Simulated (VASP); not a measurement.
# CdSnAs2 (P-4m2) in VASP: notebook

CdSnAs2 is run at these levels: PBEsol; tasks: single point, relaxation of cell and atoms.

Program: VASP 6.6.1. These are calculated values, not measurements. Logs are shortened: lines on timing, memory, paths and dates and some standing lists are left out, and cuts for length are marked.

## 1. The cell of the first run

It takes space group P-4m2 (No. 115, tetragonal). Conventional cell: a = 4.274 Å, b = 4.274 Å, c = 6.119 Å, α = 90.00°, β = 90.00°, γ = 90.00°. Within 3.4 Å of Cd (site symmetry -4m2) lie 4 As at 2.61 Å. Within 3.4 Å of As (site symmetry 2mm) lie 2 Cd at 2.61 Å and 2 Sn at 2.65 Å. Within 3.5 Å of Sn (site symmetry -4m2) lie 4 As at 2.65 Å.

## 2. Single point, PBEsol

File INCAR:

```
SYSTEM = CdSnAs2
ALGO = Normal
EDIFF = 1E-6
ENCUT = 520
GGA = PS
ISIF = 2
ISMEAR = -1
LASPH = .True.
LCHARG = .False.
LREAL = .False.
LWAVE = .False.
NBANDS = 26
NELM = 100
PREC = Accurate
SIGMA = 0.02
```

File KPOINTS:

```
k-points
0
Gamma
  6 6 4
  0 0 0
```

File POSCAR:

```
CdSnAs2
1.0
    4.2743931661      0.0000000000      0.0000000000
    0.0000000000      4.2743931661      0.0000000000
    0.0000000000      0.0000000000      6.1192923277
Cd As Sn
1 2 1
Direct
    0.0000000000      0.0000000000      0.0000000000
    0.0000000000      0.5000000000      0.2451176748
    0.5000000000      0.0000000000      0.7548823252
    0.5000000000      0.5000000000      0.5000000000
```

Potentials or basis: VASP PAW PBE potentials, release 64 (Cd, As, Sn_d).

Launch:

```
> cat potpaw_PBE.64/Cd/POTCAR potpaw_PBE.64/As/POTCAR potpaw_PBE.64/Sn_d/POTCAR > POTCAR
> mpirun -np 1 vasp_std > vasp.out
```

OUTCAR:

```text
SYSTEM = CdSnAs2
   EDIFF = 1E-6
   ENCUT = 520
   GGA = PS
   ISIF = 2
   ISMEAR = -1
   LASPH = .True.
   LREAL = .False.
   NELM = 100
   PREC = Accurate

 ion  position               nearest neighbor table
   1  0.000  0.000  0.000-   2 2.61   3 2.61   2 2.61   3 2.61
   2  0.000  0.500  0.245-   1 2.61   1 2.61   4 2.65   4 2.65
   3  0.500  0.000  0.755-   1 2.61   1 2.61   4 2.65   4 2.65
   4  0.500  0.500  0.500-   2 2.65   3 2.65   3 2.65   2 2.65

  LATTYP: Found a simple tetragonal cell.
 ALAT       =     4.2743931661
 C/A-ratio  =     1.4316166272

  Lattice vectors:

 A1 = (   4.2743931661,   0.0000000000,   0.0000000000)
 A2 = (   0.0000000000,   4.2743931661,   0.0000000000)
 A3 = (   0.0000000000,   0.0000000000,   6.1192923277)

Analysis of symmetry for initial positions (statically):
=====================================================================
 Subroutine PRICEL returns:
 Original cell was already a primitive cell.

 Routine SETGRP: Setting up the symmetry group for a
 simple tetragonal supercell.

 Subroutine GETGRP returns: Found  8 space group operations
 (whereof  8 operations were pure point group operations)
 out of a pool of 16 trial point group operations.

The static configuration has the point symmetry D_2d.

Analysis of symmetry for dynamics (positions and initial velocities):
=====================================================================
 Subroutine PRICEL returns:
 Original cell was already a primitive cell.

 Routine SETGRP: Setting up the symmetry group for a
 simple tetragonal supercell.

 Subroutine GETGRP returns: Found  8 space group operations
 (whereof  8 operations were pure point group operations)
 out of a pool of 16 trial point group operations.

The dynamic configuration has the point symmetry D_2d.

 Subroutine INISYM returns: Found  8 space group operations
 (whereof  8 operations are pure point group operations),
 and found     1 'primitive' translations

----------------------------------------------------------------------------------------

                                     Primitive cell

  volume of cell :     111.8021

  direct lattice vectors                    reciprocal lattice vectors
     4.274393166  0.000000000  0.000000000     0.233951338  0.000000000  0.000000000
     0.000000000  4.274393166  0.000000000     0.000000000  0.233951338  0.000000000
     0.000000000  0.000000000  6.119292328     0.000000000  0.000000000  0.163417589

  length of vectors
     4.274393166  4.274393166  6.119292328     0.233951338  0.233951338  0.163417589

  position of ions in fractional coordinates (direct lattice)
     0.000000000  0.000000000  0.000000000
     0.000000000  0.500000000  0.245117675
     0.500000000  0.000000000  0.754882325
     0.500000000  0.500000000  0.500000000

  ion indices of the primitive-cell ions
   primitive index   ion index
                 1           1
                 2           2
                 3           3
                 4           4

----------------------------------------------------------------------------------------

 KPOINTS: k-points

Automatic generation of k-mesh.
 Grid dimensions read from file:
 generate k-points for:    6    6    4

 Generating k-lattice:

  Cartesian coordinates                     Fractional coordinates (reciprocal lattice)
     0.038991890  0.000000000  0.000000000     0.166666667  0.000000000  0.000000000
     0.000000000  0.038991890  0.000000000     0.000000000  0.166666667  0.000000000
     0.000000000  0.000000000  0.040854397     0.000000000  0.000000000  0.250000000

  Length of vectors
     0.038991890  0.038991890  0.040854397

  Shift w.r.t. Gamma in fractional coordinates (k-lattice)
     0.000000000  0.000000000  0.000000000

 Subroutine IBZKPT returns following result:
 ===========================================

 Found     30 irreducible k-points:

 Following reciprocal coordinates:
            Coordinates               Weight
  0.000000  0.000000  0.000000      1.000000
  0.166667  0.000000  0.000000      4.000000
  0.333333  0.000000  0.000000      4.000000
  0.500000  0.000000  0.000000      2.000000
  0.166667  0.166667  0.000000      4.000000
  0.333333  0.166667  0.000000      8.000000
[... 16 lines left out ...]
  0.333333  0.000000  0.500000      4.000000
  0.500000  0.000000  0.500000      2.000000
 [... further k-points ...]
   k-points           NKPTS =     30   k-points in BZ     NKDIM =     30   number of bands    NBANDS=     26
   number of dos      NEDOS =    301   number of ions     NIONS =      4
   total plane-waves  NPLWV =  49152
   dimension x,y,z NGX =    32 NGY =   32 NGZ =   48
   dimension x,y,z NGXF=    64 NGYF=   64 NGZF=   96
   ions per type =               1   2   1
   NGX,Y,Z   is equivalent  to a cutoff of  12.45, 12.45, 13.04 a.u.
   NGXF,Y,Z  is equivalent  to a cutoff of  24.89, 24.89, 26.08 a.u.
 SYSTEM =  CdSnAs2
   PREC   = accura    normal or accurate (medium, high low for compatibility)
   ISTART =      0    job   : 0-new  1-cont  2-samecut
   ICHARG =      2    charge: 1-file 2-atom 10-const
   ISPIN  =      1    spin polarized calculation?
   LNONCOLLINEAR =      F non collinear calculations
   LSORBIT =      F    spin-orbit coupling
   LASPH  =      T    aspherical Exc in radial PAW
   ENCUT  =  520.0 eV  38.22 Ry    6.18 a.u.   7.95  7.95 11.38*2*pi/ulx,y,z
   NELM   =    100;   NELMIN=  2; NELMDL= -5     # of ELM steps
   EDIFF  = 0.1E-05   stopping-criterion for ELM
   LREAL  =      F    real-space projection
   EDIFFG = 0.1E-04   stopping-criterion for IOM
   NSW    =      0    number of steps for IOM
   IBRION =     -1    ionic relax: 0-MD 1-quasi-New 2-CG
   NFREE  =      0    steps in history (QN), initial steepest desc. (CG)
   ISIF   =      2    stress and relaxation
   ISYM   =      2    0-nonsym 1-usesym 2-fastsym
   POTIM  = 0.5000    time-step for ionic-motion
   TEBEG  =    0.0;   TEEND  =   0.0 temperature during run
   PSTRESS=    0.0 pullay stress
   NELECT =      36.0000    total number of electrons
   NUPDOWN=      -1.0000    fix difference up-down
   EMIN   =  10.00;   EMAX   =-10.00  energy-range for DOS
   EFERMI =   0.00;   METHOD = LEGACY
   ISMEAR =    -1;   SIGMA  =   0.02  broadening in eV -4-tet -1-fermi 0-gaus
   EFERMI_NEDOS =   21; number of points for ismear=-14 and -15
   IALGO  =     38    algorithm
   IMIX   =      4    mixing-type and parameters
     AMIX     =   0.40;   BMIX     =  1.00
     AMIX_MAG =   1.60;   BMIX_MAG =  1.00
  volume/ion in A,a.u.               =      27.95       188.62
  Fermi-wavevector in a.u.,A,eV,Ry     =   1.122085  2.120433 17.130741  1.259074
  Thomas-Fermi vector in A             =   2.258742
   LORBIT       =      0    0 simple, 1 ext, 2 COOP (PROOUT), +10 PAW based schemes
   GGA     = PS    functional components
   LHFCALC =     F    Hartree Fock is set to
   AEXX    =    0.0000 exact exchange contribution
   IVDW    =     0    specifies the selected vdW correction
   LEPSILON=     F    determine dielectric tensor
   LRPA    =     F    only Hartree local field effects (RPA)
 non-spin polarized calculation
  energy-cutoff  :      520.00
  volume of cell :      111.80
 maximum number of plane-waves:      3048
 NGX is ok and might be reduce to    32
   NGX = 15   NGY = 15   NGZ = 23

 number of electron      36.0000011 magnetization

 Free energy of the ion-electron system (eV)
  ---------------------------------------------------
  ext. energy  EPLUGINS =         0.00000000
  ---------------------------------------------------
  free energy    TOTEN  =       -15.91118397 eV

  energy without entropy =      -15.91042388  energy(sigma->0) =      -15.91080392

 E-fermi :   3.3209     XC(G=0):  -9.2704

 val. band max:        3.3013367214   @ k =   0.1667   0.0000   0.0000
 cond. band min:       3.3807377918   @ k =   0.0000   0.0000   0.0000
 fundamental gap:      0.0794010704
 Fermi energy:         3.3208564427

 k-point     1 :       0.0000    0.0000    0.0000
  band No.  band energies     occupation
      1     -18.3397      2.00000
      2     -18.3322      2.00000
      3     -18.3322      2.00000
      4     -18.3083      2.00000
      5     -18.2732      2.00000
      6      -8.8771      2.00000
[... 18 lines left out ...]
     25      10.3997      0.00000
     26      12.1864      0.00000

 k-point     2 :       0.1667    0.0000    0.0000
  band No.  band energies     occupation
      1     -18.3398      2.00000
      2     -18.3320      2.00000
      3     -18.3311      2.00000
      4     -18.3071      2.00000
      5     -18.2743      2.00000
      6      -8.7289      2.00000
[... 18 lines left out ...]
     25      11.0037      0.00000
     26      11.0694      0.00000

 k-point     3 :       0.3333    0.0000    0.0000
  band No.  band energies     occupation
      1     -18.3438      2.00000
      2     -18.3317      2.00000
      3     -18.3264      2.00000
      4     -18.3036      2.00000
      5     -18.2763      2.00000
      6      -8.3497      2.00000
[... 18 lines left out ...]
     25       9.9435      0.00000
     26      10.2727      0.00000

 k-point     4 :       0.5000    0.0000    0.0000
  band No.  band energies     occupation
      1     -18.3463      2.00000
      2     -18.3315      2.00000
      3     -18.3242      2.00000
      4     -18.3013      2.00000
      5     -18.2774      2.00000
      6      -8.0548      2.00000
[... 18 lines left out ...]
     25       8.8892      0.00000
     26       9.7835      0.00000
[... 496 lines left out ...]
      1     -18.3399      2.00000
      2     -18.3321      2.00000
      3     -18.3312      2.00000
      4     -18.3069      2.00000
      5     -18.2743      2.00000
      6      -8.4787      2.00000
[... 18 lines left out ...]
     25       8.8141      0.00000
     26       9.7740      0.00000

 k-point    23 :       0.3333    0.0000    0.5000
  band No.  band energies     occupation
      1     -18.3440      2.00000
      2     -18.3317      2.00000
      3     -18.3264      2.00000
      4     -18.3035      2.00000
      5     -18.2763      2.00000
      6      -8.2032      2.00000
[... 18 lines left out ...]
     25       9.2713      0.00000
     26       9.8924      0.00000

 k-point    24 :       0.5000    0.0000    0.5000
  band No.  band energies     occupation
      1     -18.3464      2.00000
      2     -18.3316      2.00000
      3     -18.3242      2.00000
      4     -18.3011      2.00000
      5     -18.2774      2.00000
      6      -8.0413      2.00000
[... 18 lines left out ...]
     25      10.0194      0.00000
     26      10.0438      0.00000

 [... further k-points ...]
[... 5 lines left out ...]
  --------------------------------------------------------------------------------------
  -------------------------------------------------------------------------------------
  Total        0.1394071      0.1394071      0.1326859      0.0000000      0.0000000     -0.0000000
  in kB        1.9977691      1.9977691      1.9014508      0.0000000      0.0000000     -0.0000000
  external PRESSURE =       1.9656630 kB  Pullay stress =       0.0000000 kB

 VOLUME and BASIS-vectors are now :
 -----------------------------------------------------------------------------
  energy-cutoff  :      520.00
  volume of cell :      111.80
      direct lattice vectors                 reciprocal lattice vectors
     4.274393166  0.000000000  0.000000000     0.233951338  0.000000000  0.000000000
     0.000000000  4.274393166  0.000000000     0.000000000  0.233951338  0.000000000
     0.000000000  0.000000000  6.119292328     0.000000000  0.000000000  0.163417589

 POSITION                                       TOTAL-FORCE (eV/Angst)
 -----------------------------------------------------------------------------------
      0.00000      0.00000      0.00000        -0.000000     -0.000000      0.000000
      0.00000      2.13720      1.49995         0.000000     -0.000000      0.015118
      2.13720      0.00000      4.61935        -0.000000     -0.000000     -0.015118
      2.13720      2.13720      3.05965        -0.000000      0.000000      0.000000
 -----------------------------------------------------------------------------------
    total drift:                                0.000000      0.000000     -0.000000

  FREE ENERGIE OF THE ION-ELECTRON SYSTEM (eV)
  ---------------------------------------------------
  free  energy   TOTEN  =       -15.9111839655 eV

  energy  without entropy=      -15.9104238792  energy(sigma->0) =      -15.91080392
```

Wall time 39 s (1 thread of Intel Xeon 6975P-C (Granite Rapids), shared host); peak memory 0.26 GiB.

What came out:

```
Free energy            : -15.9112 eV
Pressure               : 0.2 GPa
Largest force          : 0.015 eV/Å
Band gap on the k mesh : zero (bands 18 and 19 overlap by 0.30 eV)
```

Forces in eV/Å, atoms in the order of the input:
```
Cd   0.000  0.000  0.000
As   0.000  0.000  0.015
As   0.000  0.000 -0.015
Sn   0.000  0.000  0.000
```

Caveat: semilocal functionals underestimate gaps, and a narrow one can read as zero; the PAW data sets were made with another functional, which shifts forces and pressure a little; spin-orbit coupling is left out, which moves the levels of the heavy elements.

## 3. Relaxation of cell and atoms, PBEsol

This run uses another cell than the first one, of 29.43 Å³/atom.

File INCAR:

```
PREC     = Accurate       # precision mode
ENCUT    = 600            # plane-wave cutoff, eV
EDIFF    = 1E-6           # SCF threshold, eV
ISMEAR   = -1             # smearing method
SIGMA    = 0.02           # smearing width, eV
LREAL    = False          # projectors in reciprocal space
LASPH    = True           # aspherical terms in the spheres
NELM     = 100            # most SCF steps
ALGO     = Normal         # electronic algorithm
ISIF     = 3              # what is computed and relaxed
LWAVE    = False          # write WAVECAR
LCHARG   = False          # write CHGCAR
GGA      = PS             # functional
IBRION   = 2              # ionic algorithm
NSW      = 80             # ionic steps
EDIFFG   = -0.005         # ionic threshold
```

File KPOINTS:

```
Automatic mesh
0
Gamma
  6 6 4
```

File POSCAR:

```
CdSnAs2
1.0
    4.3485504949      0.0000000000      0.0000000000
    0.0000000000      4.3485504949      0.0000000000
    0.0000000000      0.0000000000      6.2255165126
Cd As Sn
1 2 1
Direct
    0.0000000000      0.0000000000      0.0000000000
    0.0000000000      0.5000000000      0.2466024019
    0.5000000000      0.0000000000      0.7533975981
    0.5000000000      0.5000000000      0.5000000000
```

Potentials or basis: VASP PAW PBE potentials, release 64 (Cd, As, Sn_d).

Launch:

```
> cat potpaw_PBE.64/Cd/POTCAR potpaw_PBE.64/As/POTCAR potpaw_PBE.64/Sn_d/POTCAR > POTCAR
> mpirun -np 1 vasp_std > vasp.out
```

Run time: 3.2 min. Hardware: 1 thread of Intel Xeon 6975P-C (Granite Rapids), shared host; peak memory 0.32 GiB.

It converged, with:

```
Free energy                           : -15.9128 eV
Relaxed volume                        : 28.05 Å³/atom
Relaxed cell                          : a = 4.278 Å, b = 4.278 Å, c = 6.131 Å, α = 90.00°, β = 90.00°, γ = 90.00°
Space group after relaxing (to 0.1 Å) : P-4m2 (No. 115)
Energy gained by relaxing             : 10.7 meV/atom
Ionic steps                           : 8
Pressure after relaxing               : 0.0 GPa
Band gap on the k mesh                : zero (bands 18 and 19 overlap by 0.30 eV)
```

Step by step:
```
step  energy change (eV)  largest force (eV/Å)  pressure (GPa)  volume (Å³)
   1              0.0000                0.0308           -2.36       117.72
   2             -0.0376                0.0718            0.89       110.49
   3             -0.0424                0.0618           -0.02       112.22
   4             -0.0424                0.0622            0.06       112.11
   5             -0.0427                0.0317            0.06       112.09
   6             -0.0427                0.0025            0.06       112.08
   7             -0.0428                0.0012           -0.04       112.28
   8             -0.0428                0.0015            0.00       112.20
```

Final structure:
```
CELL_PARAMETERS angstrom
4.27792 0.00000 0.00000
0.00000 4.27792 0.00000
0.00000 0.00000 6.13101
ATOMIC_POSITIONS crystal
Cd 0.00000 0.00000 0.00000
As 0.00000 0.50000 0.24548
As 0.50000 0.00000 0.75452
Sn 0.50000 0.50000 0.50000
```

Levels at points of the mesh, in eV from the Fermi level:
| k point | band 15 | band 16 | band 17 | band 18 | band 19 | band 20 | band 21 | band 22 |
| --- | --- | --- | --- | --- | --- | --- | --- | --- |
| (0.00, 0.00, 0.00) | -2.68 | -0.75 | -0.15 | 0.06 | 0.06 | 0.93 | 2.22 | 3.38 |
| (0.50, 0.00, 0.00) | -3.17 | -3.00 | -1.89 | -0.47 | 1.13 | 3.73 | 3.99 | 4.07 |
| (0.50, 0.50, 0.00) | -3.34 | -2.56 | -2.56 | -1.72 | 1.10 | 1.25 | 1.25 | 2.60 |
| (0.00, 0.00, 0.50) | -2.20 | -2.20 | -0.98 | -0.98 | 1.06 | 1.43 | 3.11 | 3.61 |
| (0.50, 0.00, 0.50) | -1.86 | -1.55 | -0.85 | -0.40 | -0.25 | 1.56 | 3.58 | 3.70 |
| (0.50, 0.50, 0.50) | -3.65 | -3.10 | -3.10 | -2.54 | 2.70 | 3.59 | 3.59 | 4.97 |

Caveat: semilocal functionals underestimate gaps, and a narrow one can read as zero; the PAW data sets were made with another functional, which shifts forces and pressure a little; spin-orbit coupling is left out, which moves the levels of the heavy elements.

The gap in the log of VASP goes by the Fermi energy; the results here count the filled bands.